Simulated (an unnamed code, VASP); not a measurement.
## W2N: VASP beside the unnamed code

Aim: how closely do two programs agree when they are given the same cell, functional and k mesh? The cell is taken from a series of runs on this material, whose earlier steps may have relaxed, scaled, displaced or heated it; both programs get it as it stands.

Calculated with the unnamed code; plane waves, with VASP 6.6.1 beside it; PBEsol.

## (1) The structure

The cell holds 6 atoms: 2 N and 4 W. Cell: a = 2.757 Å, b = 4.796 Å, c = 29.744 Å, α = 90.0°, β = 90.0°, γ = 90.0°. It derives from W2N. Vacuum lies along c.

Coordinates:

```
N W
1.0
     2.75658    0.00000    0.00000
     0.00000    4.79631    0.00000
     0.00000    0.00000   29.74416
N W
2 4
Direct
  0.50000 0.52270 0.33588
  0.00000 0.97730 0.33653
  0.00000 0.33356 0.38160
  0.50000 0.83008 0.38651
  0.50000 0.16644 0.29080
  0.00000 0.66992 0.28589
```

## (2) VASP: zone-centre phonons, PBEsol

Second derivatives magnify differences that forces hide, and they need a tight electronic threshold.

Lines of VASP's logs that name or quote its potential files are left out.

Input file INCAR:

```
SYSTEM = W2N
PREC = Accurate
ENCUT = 600
EDIFF = 1E-08
NELM = 120
ISMEAR = 1
SIGMA = 0.15
LREAL = .FALSE.
ALGO = Normal
GGA = PS
NBANDS = 23
LASPH = .TRUE.
LORBIT = 11
LWAVE = .FALSE.
LCHARG = .FALSE.
ISIF = 2
IBRION = 8
GGA_COMPAT = .FALSE.
NELMDL = -8
KPAR = 2
```

Input file POSCAR:

```
W2N
1.0
    2.7565822388      0.0000000000      0.0000000000
    0.0000000000      4.7963069179      0.0000000000
    0.0000000000      0.0000000000     29.7441607826
N W
2 4
Direct
    0.5000000000      0.5226979050      0.3358754080
    0.0000000000      0.9773020950      0.3365254760
    0.0000000000      0.3335637804      0.3815969437
    0.5000000000      0.8300831569      0.3865082691
    0.5000000000      0.1664362196      0.2908039403
    0.0000000000      0.6699168431      0.2858926149
```

Input file KPOINTS:

```
Automatic mesh
0
Gamma
14 8 1
0 0 0
```

PAW data sets: N and W (PBE family, release 64).

Command:

```console
$ mpirun -np 2 vasp_std
```

Numbers of over 12 decimals in the logs are rounded to 6 here.

The log of the run:

```text
[banner, memory and clock lines left out]
running    2 mpi-ranks, on    1 nodes
 distrk:  each k-point on    1 cores,    2 groups
 distr:  one band on    1 cores,    1 groups

 POSCAR found type information on POSCAR N W
 POSCAR found :  2 types and       6 ions
|                                                                             |
|               ----> ADVICE to this user running VASP <----                  |
|                                                                             |
|     You enforced a specific xc type in the INCAR file but a different       |
|     [... a line on the potential file left out ...]
|     I HOPE YOU KNOW WHAT YOU ARE DOING!                                     |
|                                                                             |

 LDA part: xc-table for (Slater+PW92), standard interpolation
 POSCAR, INCAR and KPOINTS ok, starting setup
 FFT: planning ... GRIDC
 FFT: planning ... GRID_SOFT
 FFT: planning ... GRID
 WAVECAR not read
 entering main loop
       N       E                     dE             d eps       ncg     rms          rms(c)
DAV:   1     0.276616029502E+03    0.27662E+03   -0.12483E+04  1848   0.122E+03
DAV:   2    -0.250794692048E+02   -0.30170E+03   -0.29089E+03  2946   0.245E+02
DAV:   3    -0.714679433355E+02   -0.46388E+02   -0.45582E+02  2268   0.112E+02
DAV:   4    -0.740985531298E+02   -0.26306E+01   -0.26052E+01  2872   0.292E+01
DAV:   5    -0.741629423271E+02   -0.64389E-01   -0.64294E-01  2564   0.398E+00
DAV:   6    -0.741654726835E+02   -0.25304E-02   -0.25293E-02  3016   0.706E-01
DAV:   7    -0.741655385685E+02   -0.65885E-04   -0.65868E-04  2610   0.100E-01
DAV:   8    -0.741655421209E+02   -0.35524E-05   -0.35514E-05  3000   0.193E-02    0.502E+01
DAV:   9    -0.682346066012E+02    0.59309E+01   -0.37229E+01  2825   0.324E+01    0.207E+01
DAV:  10    -0.676823750478E+02    0.55223E+00   -0.84428E+00  2797   0.166E+01    0.109E+01
DAV:  11    -0.676447438542E+02    0.37631E-01   -0.68244E+00  2992   0.123E+01    0.462E+00
DAV:  12    -0.672292136772E+02    0.41553E+00   -0.19840E+00  2943   0.726E+00    0.513E-01
DAV:  13    -0.672315234474E+02   -0.23098E-02   -0.91236E-02  2520   0.176E+00    0.452E-01
DAV:  14    -0.672295755228E+02    0.19479E-02   -0.10922E-02  2735   0.598E-01    0.213E-01
[...]
DAV:  24    -0.672298910256E+02   -0.41622E-05   -0.63397E-08  1940   0.802E-04    0.321E-04
DAV:  25    -0.672298967143E+02   -0.56887E-05   -0.10293E-07  1961   0.638E-04    0.204E-04
DAV:  26    -0.672299001320E+02   -0.34177E-05   -0.98184E-08  1944   0.638E-04    0.178E-04
DAV:  27    -0.672299009446E+02   -0.81262E-06   -0.11168E-08  1765   0.340E-04    0.170E-04
DAV:  28    -0.672299012209E+02   -0.27630E-06   -0.23707E-09  1702   0.168E-04    0.472E-05
DAV:  29    -0.672299013420E+02   -0.12104E-06   -0.13311E-09  1656   0.129E-04    0.105E-04
DAV:  30    -0.672299013997E+02   -0.57768E-07   -0.52743E-10  1655   0.997E-05    0.229E-05
DAV:  31    -0.672299014065E+02   -0.67735E-08    0.12824E-10  1655   0.435E-05
   1 F= -.67229901E+02 E0= -.67231133E+02  d E =0.369447E-02
 Linear response reoptimize wavefunctions to high precision
DAV:   1    -0.672299014140E+02   -0.74724E-08    0.20248E-10  1655   0.263E-05
DAV:   2    -0.672299014140E+02   -0.56389E-10    0.24896E-10  1655   0.131E-05
 Linear response DOF=           9
 Linear response progress:
  Degree of freedom:   1/  9
       N       E                     dE             d eps       ncg     rms          rms(c)
RMM:   1    -0.225116495394E+00   -0.22512E+00    0.18481E-01  6161   0.272E+00
RMM:   2    -0.223949501281E+00    0.11670E-02   -0.16252E-02  4396   0.635E-01    0.266E-01
RMM:   3    -0.225103762669E+00   -0.11543E-02   -0.24874E-03  4755   0.211E-01    0.147E-01
RMM:   4    -0.226408126243E+00   -0.13044E-02   -0.73959E-04  4350   0.139E-01    0.247E-02
RMM:   5    -0.226351541091E+00    0.56585E-04   -0.91257E-05  5209   0.402E-02    0.933E-03
RMM:   6    -0.226304250964E+00    0.47290E-04   -0.87396E-06  5010   0.139E-02    0.626E-03
[...]
RMM:  12    -0.108437896431E+00   -0.42833E-07   -0.19738E-07  5651   0.205E-04    0.188E-05
RMM:  13    -0.108437911253E+00   -0.14822E-07   -0.13079E-07  5938   0.159E-04    0.595E-06
RMM:  14    -0.108437917087E+00   -0.58345E-08   -0.55035E-08  5943   0.145E-04    0.644E-06
 first order change of Fermi-energy   0.19413E-03
 force on displaced ion       3 direction 1 :  -8.911   0.005   0.008
 Linear response progress:
  Degree of freedom:   5/  9
       N       E                     dE             d eps       ncg     rms          rms(c)
RMM:   1    -0.138834731748E+00   -0.13883E+00   -0.12267E-01  3812   0.186E+00
RMM:   2    -0.130939989319E+00    0.78947E-02   -0.85260E-03  2935   0.555E-01    0.240E-01
RMM:   3    -0.130683249440E+00    0.25674E-03   -0.17320E-03  3385   0.157E-01    0.142E-01
RMM:   4    -0.131841651228E+00   -0.11584E-02   -0.22525E-03  3523   0.181E-01    0.162E-01
RMM:   5    -0.130819135864E+00    0.10225E-02   -0.10174E-03  3303   0.129E-01    0.302E-02
RMM:   6    -0.130848814543E+00   -0.29679E-04   -0.17193E-04  3554   0.455E-02    0.165E-02
RMM:   7    -0.130851238930E+00   -0.24244E-05   -0.17179E-05  3372   0.183E-02    0.630E-03
RMM:   8    -0.130849002436E+00    0.22365E-05    0.20839E-06  3529   0.660E-03    0.280E-03
[...]
RMM:  13    -0.134799152615E+00   -0.23525E-06   -0.37316E-07  3860   0.329E-04    0.497E-05
RMM:  14    -0.134799347219E+00   -0.19460E-06   -0.29033E-07  3833   0.204E-04    0.253E-05
[...]
RMM:  18    -0.134799851798E+00   -0.37415E-07   -0.17013E-07  3940   0.157E-04    0.544E-06
RMM:  19    -0.134799883180E+00   -0.31381E-07   -0.14324E-07  3880   0.157E-04    0.304E-06
RMM:  20    -0.134799892794E+00   -0.96144E-08   -0.18460E-07  4049   0.148E-04    0.201E-06
RMM:  21    -0.134799898150E+00   -0.53560E-08   -0.10945E-07  3889   0.149E-04    0.198E-06
RMM:  22    -0.134799900434E+00   -0.22838E-08   -0.21651E-07  4082   0.146E-04    0.102E-06
RMM:  23    -0.134799901292E+00   -0.85821E-09   -0.10053E-07  3983   0.146E-04    0.122E-06
RMM:  24    -0.134799902345E+00   -0.10530E-08   -0.22061E-07  4116   0.145E-04    0.895E-07
RMM:  25    -0.134799902615E+00   -0.27007E-09   -0.89205E-08  3991   0.145E-04    0.960E-07
 first order change of Fermi-energy   0.13132E+00
 force on displaced ion       3 direction 3 :   0.000   0.977 -14.405
 Linear response progress:
  Degree of freedom:   7/  9
       N       E                     dE             d eps       ncg     rms          rms(c)
RMM:   1    -0.112248141661E+00   -0.11225E+00   -0.10369E-01  4765   0.174E+00
RMM:   2    -0.108606939048E+00    0.36412E-02   -0.72504E-03  4215   0.432E-01    0.208E-01
RMM:   3    -0.107993487939E+00    0.61345E-03   -0.16682E-03  4848   0.140E-01    0.123E-01
RMM:   4    -0.107731601735E+00    0.26189E-03   -0.57023E-04  4386   0.117E-01    0.186E-02
RMM:   5    -0.107793872778E+00   -0.62271E-04   -0.14703E-04  5404   0.305E-02    0.183E-02
RMM:   6    -0.107786825654E+00    0.70471E-05   -0.22041E-05  4926   0.174E-02    0.565E-03
RMM:   7    -0.107796171392E+00   -0.93457E-05   -0.36406E-06  5125   0.654E-03    0.221E-03
RMM:   8    -0.107796677270E+00   -0.50588E-06   -0.23485E-07  5217   0.257E-03    0.104E-03
RMM:   9    -0.107796309389E+00    0.36788E-06   -0.16565E-07  5293   0.101E-03    0.495E-04
RMM:  10    -0.107796009874E+00    0.29951E-06    0.91526E-09  5526   0.452E-04    0.113E-04
RMM:  11    -0.107796053637E+00   -0.43762E-07   -0.53750E-07  5666   0.242E-04    0.812E-05
RMM:  12    -0.107796077852E+00   -0.24215E-07    0.30447E-08  5587   0.179E-04    0.199E-05
RMM:  13    -0.107796088228E+00   -0.10376E-07    0.14280E-07  5938   0.137E-04    0.682E-06
RMM:  14    -0.107796093102E+00   -0.48739E-08   -0.71318E-08  5940   0.122E-04    0.314E-06
 first order change of Fermi-energy  -0.11968E-02
 force on displaced ion       4 direction 1 :  -8.719   0.006   0.014
 Linear response progress:
  Degree of freedom:   8/  9
       N       E                     dE             d eps       ncg     rms          rms(c)
RMM:   1    -0.136425350812E+00   -0.13643E+00   -0.11546E-01  3751   0.181E+00
RMM:   2    -0.129901717343E+00    0.65236E-02   -0.79542E-03  2925   0.529E-01    0.238E-01
RMM:   3    -0.129752074318E+00    0.14964E-03   -0.18365E-03  3407   0.158E-01    0.147E-01
RMM:   4    -0.131224787929E+00   -0.14727E-02   -0.30406E-03  3674   0.196E-01    0.189E-01
RMM:   5    -0.129854665835E+00    0.13701E-02   -0.14553E-03  3393   0.150E-01    0.275E-02
RMM:   6    -0.129881666107E+00   -0.27000E-04   -0.19652E-04  3548   0.466E-02    0.166E-02
RMM:   7    -0.129885118149E+00   -0.34520E-05   -0.16720E-05  3382   0.179E-02    0.623E-03
RMM:   8    -0.129883433411E+00    0.16847E-05   -0.41529E-06  3508   0.671E-03    0.262E-03
RMM:   9    -0.129885781115E+00   -0.23477E-05   -0.16116E-06  3523   0.297E-03    0.471E-04
RMM:  10    -0.129885481234E+00    0.29988E-06   -0.59028E-08  3737   0.105E-03    0.403E-04
RMM:  11    -0.129885604154E+00   -0.12292E-06   -0.15715E-07  3655   0.553E-04    0.155E-04
RMM:  12    -0.129885761573E+00   -0.15742E-06    0.17948E-07  3818   0.315E-04    0.426E-05
RMM:  13    -0.129885750095E+00    0.11478E-07    0.82645E-08  3906   0.207E-04    0.255E-05
RMM:  14    -0.129885760263E+00   -0.10169E-07    0.24831E-08  3855   0.180E-04    0.135E-05
RMM:  15    -0.129885772256E+00   -0.11992E-07    0.97181E-08  3863   0.171E-04    0.789E-06
RMM:  16    -0.129885781968E+00   -0.97123E-08   -0.52050E-08  3838   0.169E-04    0.476E-06
 first order change of Fermi-energy   0.26974E+00
 force on displaced ion       4 direction 2 :   0.000 -13.561  -2.963
 Linear response progress:
  Degree of freedom:   9/  9
       N       E                     dE             d eps       ncg     rms          rms(c)
RMM:   1    -0.141022516614E+00   -0.14102E+00   -0.92690E-02  3589   0.176E+00
RMM:   2    -0.136515134166E+00    0.45074E-02   -0.77103E-03  2937   0.498E-01    0.592E-01
RMM:   3    -0.136298660237E+00    0.21647E-03   -0.21130E-03  3520   0.173E-01    0.369E-01
RMM:   4    -0.136734001716E+00   -0.43534E-03   -0.16750E-03  3197   0.186E-01    0.122E-01
RMM:   5    -0.136335830059E+00    0.39817E-03   -0.10233E-03  3148   0.144E-01    0.516E-02
RMM:   6    -0.136313756643E+00    0.22073E-04   -0.20450E-04  3279   0.588E-02    0.290E-02
RMM:   7    -0.136296566235E+00    0.17190E-04   -0.31025E-05  3121   0.262E-02    0.745E-03
RMM:   8    -0.136289625976E+00    0.69403E-05   -0.74250E-06  3516   0.113E-02    0.389E-03
RMM:   9    -0.136288787673E+00    0.83830E-06   -0.77448E-07  3574   0.410E-03    0.205E-03
RMM:  10    -0.136286713536E+00    0.20741E-05   -0.48593E-07  3566   0.215E-03    0.596E-04
RMM:  11    -0.136285643117E+00    0.10704E-05    0.45922E-07  3733   0.891E-04    0.260E-04
RMM:  12    -0.136285002427E+00    0.64069E-06   -0.80370E-08  3618   0.416E-04    0.112E-04
RMM:  13    -0.136284913308E+00    0.89119E-07   -0.16476E-07  3886   0.273E-04    0.671E-05
RMM:  14    -0.136285078993E+00   -0.16568E-06   -0.28811E-07  3548   0.245E-04    0.396E-05
RMM:  15    -0.136285208743E+00   -0.12975E-06   -0.63525E-08  3771   0.193E-04    0.231E-05
RMM:  16    -0.136285323926E+00   -0.11518E-06   -0.97199E-08  3694   0.184E-04    0.121E-05
RMM:  17    -0.136285402084E+00   -0.78158E-07    0.70413E-09  3805   0.167E-04    0.715E-06
RMM:  18    -0.136285441659E+00   -0.39575E-07   -0.49848E-08  3866   0.154E-04    0.394E-06
RMM:  19    -0.136285455491E+00   -0.13832E-07   -0.32729E-08  3992   0.146E-04    0.334E-06
RMM:  20    -0.136285461080E+00   -0.55890E-08   -0.52373E-08  3943   0.144E-04    0.230E-06
 first order change of Fermi-energy  -0.22578E+00
 force on displaced ion       4 direction 3 :   0.000  -2.938 -19.119
 Linear response finished
```

Hardware: 2 MPI ranks of AMD EPYC 9R45 (Zen 5), shared host.

(Part 1 of 3 ends here.)

[Lines on the potential files, build, host, timing and source positions are cut from VASP's logs without a mark.]

[Logs are printed without paths, hosts, clocks, repeated set-up lines and the standing remarks that a program may print on its own settings, such as how far it seeks lower states.]

[Hosts, paths, dates, database ids (printed as entryN), source tags and the programs' standing remarks are cut or masked in the printed files.]

[VASP runs that did not converge can be left out without a line of their own.]
